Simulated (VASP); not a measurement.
Data:

```yaml
crystal:
  lattice:
    - [3.94255, 0.00000, 0.00000]
    - [0.00000, 3.94255, 0.00000]
    - [0.00000, 0.00000, 3.94255]
  atoms:
    - { symbol: Sr, position: [0.00000, 0.00000, 0.00000] }
    - { symbol: Ti, position: [0.50000, 0.50000, 0.50000] }
    - { symbol: O, position: [0.50000, 0.00000, 0.50000] }
    - { symbol: O, position: [0.00000, 0.50000, 0.50000] }
    - { symbol: O, position: [0.50000, 0.50000, 0.00000] }
```

These are PBE GGA, VASP's PBE PAW potentials (set 64) (plane waves; VASP) values and carry that method's errors. Run with 600 eV cut-off, 8×8×8 Γ-centred mesh, Gaussian smearing of 0.050 eV, potentials Sr_sv Ti_sv O.

Each row applies one change to this cell, which was relaxed at other settings and keeps the small stress of the first row; at a fixed cut-off the stress holds a Pulay part, so it need not integrate to ΔE exactly. Stress is in GPa, positive when the cell is compressed; gaps are those on the k-mesh, and 0.00 means metallic.

```json
[
 {"change": "none", "ΔE (meV/atom)": "0.0", "σxx": "-0.34", "σyy": "-0.34", "σzz": "-0.34", "largest shear component, with its sign (GPa)": "0.00", "largest force (eV/Å)": "0.000", "gap (eV)": "1.80"},
 {"change": "biaxial strain of +0.5 % in the xy plane", "ΔE (meV/atom)": "0.8", "σxx": "-2.33", "σyy": "-2.33", "σzz": "-1.31", "largest shear component, with its sign (GPa)": "0.00", "largest force (eV/Å)": "0.000", "gap (eV)": "1.77"},
 {"change": "biaxial strain of -0.5 % in the xy plane", "ΔE (meV/atom)": "0.8", "σxx": "1.75", "σyy": "1.75", "σzz": "0.63", "largest shear component, with its sign (GPa)": "0.00", "largest force (eV/Å)": "0.000", "gap (eV)": "1.81"},
 {"change": "biaxial strain of +1.0 % in the xy plane", "ΔE (meV/atom)": "3.0", "σxx": "-4.19", "σyy": "-4.19", "σzz": "-2.22", "largest shear component, with its sign (GPa)": "0.00", "largest force (eV/Å)": "0.000", "gap (eV)": "1.75"},
 {"change": "biaxial strain of -1.0 % in the xy plane", "ΔE (meV/atom)": "3.2", "σxx": "3.97", "σyy": "3.97", "σzz": "1.65", "largest shear component, with its sign (GPa)": "0.00", "largest force (eV/Å)": "0.000", "gap (eV)": "1.82"},
 {"change": "biaxial strain of +1.5 % in the xy plane", "ΔE (meV/atom)": "6.7", "σxx": "-5.94", "σyy": "-5.94", "σzz": "-3.11", "largest shear component, with its sign (GPa)": "0.00", "largest force (eV/Å)": "0.000", "gap (eV)": "1.72"},
 {"change": "biaxial strain of -1.5 % in the xy plane", "ΔE (meV/atom)": "7.4", "σxx": "6.35", "σyy": "6.35", "σzz": "2.72", "largest shear component, with its sign (GPa)": "0.00", "largest force (eV/Å)": "0.000", "gap (eV)": "1.83"},
 {"change": "biaxial strain of +2.0 % in the xy plane", "ΔE (meV/atom)": "11.7", "σxx": "-7.58", "σyy": "-7.58", "σzz": "-3.95", "largest shear component, with its sign (GPa)": "0.00", "largest force (eV/Å)": "0.000", "gap (eV)": "1.70"},
 {"change": "biaxial strain of -2.0 % in the xy plane", "ΔE (meV/atom)": "13.4", "σxx": "8.87", "σyy": "8.87", "σzz": "3.82", "largest shear component, with its sign (GPa)": "0.00", "largest force (eV/Å)": "0.000", "gap (eV)": "1.84"},
 {"change": "biaxial strain of +2.5 % in the xy plane", "ΔE (meV/atom)": "18.0", "σxx": "-9.13", "σyy": "-9.13", "σzz": "-4.76", "largest shear component, with its sign (GPa)": "0.00", "largest force (eV/Å)": "0.000", "gap (eV)": "1.67"},
 {"change": "biaxial strain of -2.5 % in the xy plane", "ΔE (meV/atom)": "21.3", "σxx": "11.55", "σyy": "11.55", "σzz": "4.97", "largest shear component, with its sign (GPa)": "0.00", "largest force (eV/Å)": "0.000", "gap (eV)": "1.84"},
 {"change": "biaxial strain of +3.0 % in the xy plane", "ΔE (meV/atom)": "25.5", "σxx": "-10.57", "σyy": "-10.57", "σzz": "-5.54", "largest shear component, with its sign (GPa)": "0.00", "largest force (eV/Å)": "0.000", "gap (eV)": "1.65"},
 {"change": "biaxial strain of -3.0 % in the xy plane", "ΔE (meV/atom)": "31.2", "σxx": "14.38", "σyy": "14.38", "σzz": "6.15", "largest shear component, with its sign (GPa)": "0.00", "largest force (eV/Å)": "0.000", "gap (eV)": "1.85"}
]
```

Failed runs are left out, and for metals the shear rows, which the mesh's noise covers.

The compound is SrTiO3 in the cubic perovskite structure, its room-temperature form; at low temperature the octahedra rotate. In the strained rows the c axis is held at its unstrained length, and symmetry keeps the atoms on their ideal sites in the five-atom cell, so the forces vanish. The polar distortions and octahedral rotations that biaxial strain can bring about in SrTiO3 are therefore excluded.
